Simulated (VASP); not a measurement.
These are LDA (Ceperley-Alder, Perdew-Zunger), VASP's LDA PAW potentials (set 64) (plane waves; VASP) values and carry that method's errors.

Input for VASP

File KPOINTS:
```
Automatic mesh
0
Gamma
15 15 15
0 0 0
```

File POSCAR:
```
FeCo
2.8086520
  1.0000000000   0.0000000000   0.0000000000
  0.0000000000   1.0000000000   0.0000000000
  0.0000000000   0.0000000000   1.0000000000
Fe Co
1 1
direct
  0.0000000000   0.0000000000   0.0000000000
  0.5000000000   0.5000000000   0.5000000000
```

**INCAR**
```
! general
SYSTEM  = FeCo
PREC    = Accurate
ENCUT   = 300   ! plane-wave cut-off (eV)
LREAL   = .FALSE.   ! projection in real space or not
LASPH   = .TRUE.

! electronic loop
EDIFF   = 1E-6   ! SCF stop (eV)
NELM    = 100   ! most electronic steps
ALGO    = Normal
LMAXMIX = 4   ! l cut-off of mixed one-centre charges

! smearing
ISMEAR  = -1
SIGMA   = 0.1

! spin
ISPIN   = 2   ! spin-polarised

! ions
ISIF    = 2   ! forces and stress, cell fixed

! output
LWAVE   = .FALSE.
LCHARG  = .FALSE.
LORBIT  = 11   ! lm-projected
```

POTCAR, in this order: Fe Co (LDA.64 set). Program: vasp_std. The INCAR's line for the spin-polarised start is left out here.

The resulting files:

OUTCAR:
```
 ion  position               nearest neighbor table
   1  0.000  0.000  0.000-   2 2.43   2 2.43   2 2.43   2 2.43   2 2.43   2 2.43   2 2.43   2 2.43
  LATTYP: Found a simple cubic cell.
 ALAT       =     2.8086520000
 Subroutine PRICEL returns:
 Original cell was already a primitive cell.
 Subroutine GETGRP returns: Found 48 space group operations
The static configuration has the point symmetry O_h .
The dynamic configuration has the point symmetry O_h .
The overall configuration has the point symmetry O_h .
 Subroutine INISYM returns: Found 48 space group operations
 Subroutine IBZKPT returns following result:
 Found    120 irreducible k-points:

 Following reciprocal coordinates:
            Coordinates               Weight
  0.000000  0.000000  0.000000      1.000000
  0.066667  0.000000  0.000000      6.000000
  0.133333  0.000000  0.000000      6.000000
  0.200000  0.000000  0.000000      6.000000
  0.266667  0.000000  0.000000      6.000000
  0.333333  0.000000  0.000000      6.000000
  0.400000  0.000000  0.000000      6.000000
  0.466667  0.000000  0.000000      6.000000
  0.066667  0.066667  0.000000     12.000000
...
```

**OSZICAR**
```
       N       E                     dE             d eps       ncg     rms          rms(c)
DAV:   1     0.510396814751E+02    0.51040E+02   -0.59897E+03  8328   0.958E+02
DAV:   2    -0.176675439974E+02   -0.68707E+02   -0.62493E+02  7760   0.192E+02
DAV:   3    -0.189799271379E+02   -0.13124E+01   -0.13028E+01  9608   0.356E+01
DAV:   4    -0.189970858163E+02   -0.17159E-01   -0.17157E-01 10168   0.320E+00
DAV:   5    -0.189973008634E+02   -0.21505E-03   -0.21505E-03  9848   0.322E-01    0.169E+01
DAV:   6    -0.175572665045E+02    0.14400E+01   -0.99604E+00  8056   0.621E+01    0.794E+00
DAV:   7    -0.179132122126E+02   -0.35595E+00   -0.41092E+00  9808   0.426E+01    0.128E+01
DAV:   8    -0.173218452716E+02    0.59137E+00   -0.29424E+00  9952   0.325E+01    0.420E+00
DAV:   9    -0.172997050137E+02    0.22140E-01   -0.68781E-02 11208   0.438E+00    0.174E+00
DAV:  10    -0.172855914327E+02    0.14114E-01   -0.57798E-03 10976   0.127E+00    0.390E-01
DAV:  11    -0.172849045281E+02    0.68690E-03   -0.64037E-04  9696   0.427E-01    0.899E-02
DAV:  12    -0.172848659077E+02    0.38620E-04   -0.77955E-05  9176   0.138E-01    0.432E-02
DAV:  13    -0.172848647023E+02    0.12054E-05   -0.12560E-05 10328   0.607E-02    0.200E-02
DAV:  14    -0.172848649631E+02   -0.26078E-06   -0.16285E-06  4536   0.182E-02
   1 F= -.17284865E+02 E0= -.17254450E+02  d E =-.608307E-01  mag=     4.2971
```

**OUTCAR**
```
------------------------ aborting loop because EDIFF is reached ----------------------------------------
  FORCE on cell =-STRESS in cart. coord.  units (eV):
  Direction    XX          YY          ZZ          XY          YZ          ZX
  --------------------------------------------------------------------------------------
  Total       -1.5828991     -1.5828991     -1.5828991      0.0000000      0.0000000     -0.0000000
  in kB     -114.4642890   -114.4642890   -114.4642890      0.0000000      0.0000000     -0.0000000
  external PRESSURE =    -114.4642890 kB  Pullay stress =       0.0000000 kB
  volume of cell :       22.16
      direct lattice vectors                 reciprocal lattice vectors
     2.808652000  0.000000000  0.000000000     0.356042685  0.000000000  0.000000000
     0.000000000  2.808652000  0.000000000     0.000000000  0.356042685  0.000000000
     0.000000000  0.000000000  2.808652000     0.000000000  0.000000000  0.356042685
  FREE ENERGIE OF THE ION-ELECTRON SYSTEM (eV)
  ---------------------------------------------------
  free  energy   TOTEN  =       -17.2848649631 eV

  energy  without entropy=      -17.2240342386  energy(sigma->0) =      -17.25444960

 total charge

# of ion       s       p       d       tot
------------------------------------------
    1        0.486   0.547   6.211   7.244
    2        0.499   0.530   7.274   8.303
--------------------------------------------------
tot          0.985   1.077  13.484  15.546

 magnetization (x)

# of ion       s       p       d       tot
------------------------------------------
    1       -0.005  -0.030   2.615   2.581
    2       -0.007  -0.034   1.724   1.683
--------------------------------------------------
tot         -0.012  -0.064   4.339   4.264
```
(Selected blocks of OUTCAR.)

At this cut-off the stress carries a Pulay error, which pulls relaxed volumes low. The run has a spin-polarised start.

The structure comes from a computed database's FeCo entry; how it stands against other phases isn't given here. The cell was not relaxed at this level.
